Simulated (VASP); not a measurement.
All values below come from PBE GGA, VASP's PBE PAW potentials (set 64) (plane waves; VASP).

VASP input:

File KPOINTS:
```
Automatic mesh
0
Gamma
12 12 9
0 0 0
```

### INCAR
```
# general
SYSTEM  = CoPt
PREC    = Accurate
ENCUT   = 400
LREAL   = .FALSE.
LASPH   = .TRUE.

# electronic loop
EDIFF   = 1E-6
NELM    = 100
ALGO    = Normal
LMAXMIX = 6

# smearing
ISMEAR  = 1
SIGMA   = 0.1

# functional
GGA     = PE

# spin
ISPIN   = 2
MAGMOM  = 2.0 0.0

# ions
IBRION  = 2
NSW     = 60
ISIF    = 3
EDIFFG  = -0.01

# output
LWAVE   = .FALSE.
LCHARG  = .FALSE.
LORBIT  = 10
```

**POSCAR**
```
CoPt
1
    2.6900000000     0.0000000000     0.0000000000
    0.0000000000     2.6900000000     0.0000000000
    0.0000000000     0.0000000000     3.7000000000
Co Pt
1 1
Direct
  0.0000000000   0.0000000000   0.0000000000
  0.5000000000   0.5000000000   0.5000000000
```

POTCAR, in this order: Co Pt (PBE.64 set). Program: vasp_std.

Unless said otherwise, spin-orbit coupling is left out, though it shifts the bands of the heavy elements here.

What does the run give for the energy per atom (σ→0), cell moment, volume per atom, band gap (on the k-mesh)?

```yaml
energy per atom (σ→0): -6.654 eV/atom
cell_moment: 2.27 μB
band gap (on the k-mesh): none (metal, semimetal or under 0.01 eV)
volume_per_atom: 13.47 Å³/atom
```

File OSZICAR:
```
...
       N       E                     dE             d eps       ncg     rms          rms(c)
DAV:   1    -0.133082956769E+02   -0.19685E-03   -0.10587E-02  8272   0.901E-01    0.111E-01
DAV:   2    -0.133083864214E+02   -0.90745E-04   -0.87799E-04  9684   0.875E-01    0.219E-01
DAV:   3    -0.133081290027E+02    0.25742E-03   -0.66424E-04  9472   0.782E-01    0.508E-02
DAV:   4    -0.133081028874E+02    0.26115E-04   -0.91434E-05 10482   0.132E-01    0.186E-02
DAV:   5    -0.133080996013E+02    0.32861E-05   -0.57156E-06  8008   0.370E-02    0.935E-03
DAV:   6    -0.133080992621E+02    0.33918E-06   -0.31305E-06  4094   0.185E-02
   6 F= -.13308099E+02 E0= -.13307793E+02  d E =-.200021E-04  mag=     2.2714
```

The compound is CoPt in the L1_0 structure. This run relaxes it. Symmetry was kept, so distortions that lower it aren't found.
